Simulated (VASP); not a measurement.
The system is MgTi3O4.

```xyz
8
Lattice="4.3739 0.0000 0.0000 0.0000 4.3739 0.0000 0.0000 0.0000 4.3739" Properties=species:S:1:pos:R:3 pbc="T T T"
Mg    0.0000    0.0000    0.0000
Ti    0.0000    2.1869    2.1869
Ti    2.1869    0.0000    2.1869
Ti    2.1869    2.1869    0.0000
O     2.1869    0.0000    0.0000
O     0.0000    2.1869    0.0000
O     0.0000    0.0000    2.1869
O     2.1869    2.1869    2.1869
```

The cell was built by a generator and needn't be a form met in nature.

* Program: VASP 6.6.1
* Task: relaxation of cell and atoms
* Functional: PBE
* Potentials or basis: VASP PAW PBE potentials, release 64 (Mg, Ti_sv, O)
* Cutoff: 520 eV
* k mesh: 3 × 3 × 3
* Occupations: gaussian, width 0.15 eV
* Spin: no spin polarisation

At the start: pressure -8.8 GPa; volume 10.46 Å³/atom.

Question: How do energy, volume and symmetry change on relaxing?

Answer: Over 3 steps the energy falls by 15.0 meV/atom and the volume is 9.93 Å³/atom (-5.1 %); space group Pm-3m (No. 221, to 0.05 Å).

The path:
```tsv
step	energy change (eV)	largest force (eV/Å)	pressure (GPa)	volume (Å³)
1	0.0000	0.0000	-8.80	83.67
2	-0.0725	0.0000	6.25	76.91
3	-0.1200	0.0000	-0.02	79.44
```

Final structure:
```
CELL_PARAMETERS angstrom
4.29883 0.00000 0.00000
0.00000 4.29883 0.00000
0.00000 0.00000 4.29883
ATOMIC_POSITIONS crystal
Mg 0.00000 0.00000 0.00000
Ti 0.00000 0.50000 0.50000
Ti 0.50000 0.00000 0.50000
Ti 0.50000 0.50000 0.00000
O 0.50000 0.00000 0.00000
O 0.00000 0.50000 0.00000
O 0.00000 0.00000 0.50000
O 0.50000 0.50000 0.50000
```

Caveat: the k mesh is coarse (spacing up to 0.48 Å⁻¹), so the values aren't converged; the relaxation stopped at a loose force limit of 0.08 eV/Å, so its end isn't a converged minimum.

Timing: the PBE cell relaxation behind this (8 atoms in its input) took 27 s on one MPI rank of Intel Xeon Platinum 8488C (Sapphire Rapids). Command: `mpirun -np 1 vasp_std > vasp.out`. The host was shared with other jobs.
